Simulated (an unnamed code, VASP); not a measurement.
# HfTeSe in two plane-wave programs

Aim: how closely do two programs agree when they are given the same cell, functional and k mesh? The cell is taken from a series of runs on this material, whose earlier steps may have relaxed, scaled, displaced or heated it; both programs get it as it stands.

Calculated with the unnamed code; plane waves, with VASP 6.6.1 beside it; PBEsol.

## 1. Starting point

The cell holds 3 atoms: 1 Hf, 1 Se and 1 Te. Its edges and angles: a = 3.793 Å, b = 3.793 Å, c = 30.000 Å, α = 90.0°, β = 90.0°, γ = 120.0°. Vacuum lies along c.

## 2. The unnamed code: zone-centre phonons, PBEsol

The unnamed code runs on its default PAW (the set named soft_2) files.

Second derivatives magnify differences that forces hide, and they need a tight electronic threshold.

Input file input.yaml:

```yaml
crystal:
  lattice:
    - [3.7927878696, 0.0, 0.0]
    - [-1.8963939348, 3.2846506462, 0.0]
    - [0.0, 0.0, 30.0]
  atoms:
    - { symbol: Hf, position: [0.0, 0.0, 0.3364599554], spin: 1.0 }
    - { symbol: Se, position: [0.3333333333, 0.6666666667, 0.3858615476] }
    - { symbol: Te, position: [0.6666666667, 0.3333333333, 0.2743451636] }
  periodic: [true, true, false]
kpoints:
  mp_grid: { grid: [12, 12, 1] }
hamiltonian:
  xc: pbesol
scf:
  occupations: { method: gaussian, width: 0.05 }
output:
  eigenvalues: true
  populations: true
magnetization:
  spin_polarized: true
phonons:
  method: dfpt
```

Launch:

```
dft run input.yaml --threads 8 --pin off --max-ram 14336MiB --backend cpu --events-out ev --progress --plain --runs-dir out
```

Numbers of over 12 decimals in the logs are rounded to 6 here.

The log of the run:

```text
Engine: dft, aarch64-unknown-linux-gnu
Pseudopotentials: kind: paw
Pseudopotential: Hf, paw, valence charge 26, recommended cutoff 420 eV (normal), Hf.paw
Pseudopotential: Se, paw, valence charge 16, recommended cutoff 420 eV (normal), Se.paw
Pseudopotential: Te, paw, valence charge 16, recommended cutoff 420 eV (normal), Te.paw
Functional definition: PBEsol
  exchange = pbesol_x
  correlation = pbesol_c
Crystal: 3 atoms, lattice volume = 373.739 Å³
Basis set: ecut = 420 eV, 7301 PW (Γ), exchange–correlation on 54×54×432 points (8 copies of the dense FFT grid, shifted against one another)
Bands: 36, of which v1, the nominal top of the filled ones, is band 29 counted from 1 (28 counted from 0)
Symmetry: 6 space group operations
Space group: P3m1 (ITA 156), of the structure as read, at distance tolerance 7.2e-5 Å
Magnetic group: BNS 156.49 (UNI 1279), of the structure as read, at distance tolerance 7.2e-5 Å
k-points: 19 of 144 (time reversal used)
Non-local potential: Hf, projectors of the file, l = 0: 3, l = 1: 2, l = 2: 2, l = 3: 3
Non-local potential: Se, projectors of the file, l = 0: 2, l = 1: 2, l = 2: 3, l = 3: 1
Non-local potential: Te, projectors of the file, l = 0: 2, l = 1: 2, l = 2: 2, l = 3: 2
PAW form: soft (Blöchl's): semilocal exchange-correlation on the pseudo side does not see the compensation charge
PAW frozen core: Hf, regenerated for the run's functional, and the local potential with it (the file was generated under x = pbe(κ = 0.804, μ = 0.219515), c = pbe(β = 0.066725))
PAW frozen core: Se, regenerated for the run's functional, and the local potential with it (the file was generated under x = pbe(κ = 0.804, μ = 0.219515), c = pbe(β = 0.066725))
PAW frozen core: Te, regenerated for the run's functional, and the local potential with it (the file was generated under x = pbe(κ = 0.804, μ = 0.219515), c = pbe(β = 0.066725))
PAW one-centre angular grid: Hf, 590 points (default); XC on 64 Gauss nodes
PAW one-centre angular grid: Se, 590 points (default); XC on 64 Gauss nodes
PAW one-centre angular grid: Te, 590 points (default); XC on 64 Gauss nodes
Initial density: superposition of atomic densities (neutral atoms: chi_scale 0, normalization atom)
Starting moments: Σ|m| = 1 μB on 1 of 3 sites
Initial wavefunctions: pseudopotential atomic-orbital guess
Functional: x = pbesol(κ = 0.804, μ = 0.123457), c = pbesol(β = 0.046)
SCF 1 converged in 12 iterations: F = -27926.851633 eV  dr2 = 2.17e-10
  greatest PAW one-centre occupation: 1.000 electrons in one spin orbital (limit 2), on the Se atom at site 1 (counted from 0), in its partial waves of l = 2
Bands: 35, of which v1, the nominal top of the filled ones, is band 29 counted from 1 (28 counted from 0)
k-points: 43 of 144 (irreducible under 2 space group operations, time reversal used)
Initial density: read from a saved state, or passed on in memory by an earlier SCF of this step, an earlier step, the calling program or the single point that the run made first
Stability of the state it starts from, as read at its close in the collinear treatment: not read negative (Ritz values of 1 − χ₀K, real part plus size of imaginary part, from 0.55 to 0.61, by its mixing steps under the symmetry group of the SCF that read it); its run was given moments
iter 1 solved again at ethr=1.63e-6 eV; its pass at ethr=3.10e-3 eV (dr2=9.47e-4 eV) is discarded
SCF iter   1: F=—  HF=-27926.851551 eV  |F-HF|=—  |Δ(HF+E_count)|=         —  Δρ=8.01e-7 (↑8.01e-7 ↓8.01e-7)  dr2=2.25e-8  dr2_m=0.00e0  M=0.000 μB ∫|m|=0.000 μB  β_m=0.30  ethr=1.63e-6  ⟨swp⟩=5.0  Hψ=14328  notcnv=0
eigensolver tolerance schedule: the retry pair's looser diagonalisation over-reported the residual by 42031.73 of it (diagonalisation noise at an unbounded share of the residual, at the tolerance the schedule requests for it); recorded, not acted on — ethr = c·dr2/N_el stays at c = 1.0e-1
preconditioner: auto → LDOS  [metal: Δε(μ)=0.036 eV  Ē_g=11.841 eV  σ=0.050 eV  W_gap=0.38  n_scr=48 (ndim 8)  ℏωp=10.5 eV  f_vac=0.766  D(μ)=1.70/eV (n_scr^D=8)]
spin=Collinear: LDOS preconditioning applied to the charge; magnetization (m = ρ↑ − ρ↓) channel mixes plain (no charge-response kernel on spin).
SCF iter   2: F=—  HF=-27926.851633 eV  |F-HF|=—  |Δ(HF+E_count)|=   8.22e-5  Δρ=3.74e-7 (↑3.74e-7 ↓3.74e-7)  dr2=6.15e-9  dr2_m=0.00e0  M=0.000 μB ∫|m|=0.000 μB  β_m=0.25  ethr=3.89e-11  ⟨swp⟩=6.3  Hψ=6002  notcnv=0
SCF iter   3: F=—  HF=-27926.851633 eV  |F-HF|=—  |Δ(HF+E_count)|=  5.78e-10  Δρ=2.58e-7 (↑2.58e-7 ↓2.58e-7)  dr2=2.76e-9  dr2_m=0.00e0  M=0.000 μB ∫|m|=0.000 μB  β_m=0.63  ethr=1.06e-11  ⟨swp⟩=1.8  Hψ=1727  notcnv=0
SCF iter   4: F=—  HF=-27926.851633 eV  |F-HF|=—  |Δ(HF+E_count)|=  7.71e-10  Δρ=8.40e-8 (↑8.40e-8 ↓8.40e-8)  dr2=1.83e-10  dr2_m=0.00e0  M=0.000 μB ∫|m|=0.000 μB  β_m=0.70  ethr=4.76e-12  ⟨swp⟩=2.8  Hψ=2263  notcnv=0
SCF iter   5: F=—  HF=-27926.851633 eV  |F-HF|=—  |Δ(HF+E_count)|=  2.04e-10  Δρ=6.52e-8 (↑6.52e-8 ↓6.52e-8)  dr2=1.52e-10  dr2_m=0.00e0  M=0.000 μB ∫|m|=0.000 μB  β_m=0.85  ethr=1.00e-12  ⟨swp⟩=1.7  Hψ=1756  notcnv=0
SCF iter   6: F=—  HF=-27926.851633 eV  |F-HF|=—  |Δ(HF+E_count)|=  8.37e-11  Δρ=4.31e-8 (↑4.31e-8 ↓4.31e-8)  dr2=7.09e-11  dr2_m=0.00e0  M=0.000 μB ∫|m|=0.000 μB  β_m=0.67  ethr=1.00e-12  ⟨swp⟩=1.4  Hψ=1658  notcnv=0
SCF iter   7: F=—  HF=-27926.851633 eV  |F-HF|=—  |Δ(HF+E_count)|=  9.09e-11  Δρ=3.25e-8 (↑3.25e-8 ↓3.25e-8)  dr2=4.06e-11  dr2_m=0.00e0  M=0.000 μB ∫|m|=0.000 μB  β_m=0.78  ethr=1.00e-12  ⟨swp⟩=1.4  Hψ=1606  notcnv=0
SCF iter   8: F=—  HF=-27926.851633 eV  |F-HF|=—  |Δ(HF+E_count)|=  8.37e-11  Δρ=1.79e-8 (↑1.79e-8 ↓1.79e-8)  dr2=1.13e-11  dr2_m=0.00e0  M=0.000 μB ∫|m|=0.000 μB  β_m=0.89  ethr=1.00e-12  ⟨swp⟩=1.1  Hψ=1540  notcnv=0
SCF iter   9: F=-27926.851633 eV  HF=-27926.851633 eV  |F-HF|=1.53e-10  |Δ(HF+E_count)|=  1.46e-11  Δρ=7.14e-9 (↑7.14e-9 ↓7.14e-9)  dr2=9.90e-13  dr2_m=0.00e0  M=0.000 μB ∫|m|=0.000 μB  ethr=1.00e-12  ⟨swp⟩=10.3  Hψ=8478  notcnv=0
SCF 2 converged in 9 iterations: F = -27926.851633 eV  dr2 = 9.90e-13
DFPT response loops at Γ: preconditioner auto → none (partly filled bands, converged f_vac=0.766); β = 0.30; Broyden in place of MSR1
SCF converged after 9 iterations
Magnetization: 0.0000 μB (29.0000 up, 29.0000 down)
Absolute magnetization: 0.0000 μB (∫|ρ↑−ρ↓|)
Spin contamination: 0.0000 ħ² per cell (⟨S²⟩ above its minimum at these occupations)
Per-site moments (μB) at R_I (Å): [(0.0, 1.090713), (0.0, 1.090713), (0.0, 1.186072)]
Free energy (F): -27926.851633 eV
Harris-Foulkes:  -27926.851633 eV  (|F-HF|=1.53e-10)
Internal energy: -27926.849514 eV  (E = F + TS)
E sigma→0 (E₀):  -27926.850574 eV
Entropy (-TS):   -0.002119 eV (-0.706 meV/atom)
Fermi energy:    -4.814533 eV
--- Per-component energies (eV) ---
  E_band       = -1694.201816
  E_kinetic    = 721.994110
  E_local      = -155209.059252  (includes V_loc(G=0)·N_el)
  E_nonlocal   = -2139.371398
  E_hartree    = 77070.026490
  E_xc         = -524.222726
  E_vxc        = -467.978981  (∫ρ·V_xc dr)
  E_paw        = -13258.561464  (= ΣΔE_a)
  E_vpaw       = 1260.161604  (= ΣTr[D̂ρ^β])
  E_aug_tail   = -0.000769  (compensation charges beyond the density's cutoff)
  E_ewald      = 65409.711137
  E_core_change = 2.634357  (= ΣΔE_core)
  E_smearing   = -0.002119  (= −TS)
  E_closure    = -0.000000  (closes the sum)
  Σ components = -27926.851633   (vs F -27926.851633, Δ=0.00e0)
--- Band table (eV; the first three rows and the last of 86) ---
  k-point 0 ↑: bands = [... 25 lower, -7.6352, -6.6161, -4.4737, -4.4737, -3.8567, -3.8567, -3.5490, -1.2705, ... 2 higher]
  k-point 1 ↑: bands = [... 25 lower, -7.6141, -6.4153, -5.2764, -4.8499, -3.8277, -3.4630, -3.2383, -1.1384 (-1.1385°), ... 2 higher]
  k-point 2 ↑: bands = [... 25 lower, -7.5721, -6.5886, -6.0886, -5.3237, -4.0554, -2.9588, -2.8969, -1.4192 (-1.4192°), ... 2 higher]
  k-point 42 ↓: bands = [... 25 lower, -8.2119, -7.7380, -7.3716, -6.7753, -3.4719, -2.9975, -2.0397, -1.2217, ... 2 higher]
  ° read free of the cell's end (the report's vacuum.weakly_bound_levels)
--- Phonons (Γ-DFPT): 6 representative perturbations + reference, on 43 of 144 k-points (Σ response iterations 26) ---
  k mesh reduced under 2 symmetry operations, with k and −k counted as one. Each operation leaves every solved perturbation unchanged. A smaller set is not used because it would not reduce the number of displacements times k-points to solve
  ASR residual: 1.534e-4 → 0.000e0 eV/Å²; symmetrization residual: 7.031e-5 eV/Å²
  ASR residual per site (eV/Å²): 1.53e-4 5.81e-5 5.00e-5
  Γ frequencies (cm⁻¹): 0.00 0.00 0.00 88.72 88.72 137.30 137.30 155.21 210.27
  non-analytic LO–TO correction: not included (Born effective charges unavailable; polar crystals: no LO–TO splitting at Γ)
--- Löwdin populations: 3 sites ---
  site symbol       q [e]    m [muB]
     0     Hf     25.5094     0.0000
     1     Se     16.2487     0.0000
     2     Te     16.0853     0.0000
  spilling = 0.002699 (of n_electrons = 58.000000)
```

Wall time 2.6 min (8 threads of Arm Neoverse V1, shared host); peak memory 3.4 GiB.

In the SCF lines HF is the Harris–Foulkes energy and dr2 the Hartree energy of the density residual, in eV; the loop may stop once dr2 is under the threshold and the program's other checks hold. Hψ counts applications of the Hamiltonian.

(Continued in part 2 of 2.)

[Lines on the potential files, build, host, timing and source positions are cut from VASP's logs without a mark.]

[Logs are printed without paths, hosts, clocks, repeated set-up lines and the standing remarks that a program may print on its own settings, such as how far it seeks lower states.]

[Hosts, paths, dates, database ids (printed as entryN), source tags and the programs' standing remarks are cut or masked in the printed files.]

[VASP runs that did not converge can be left out without a line of their own.]
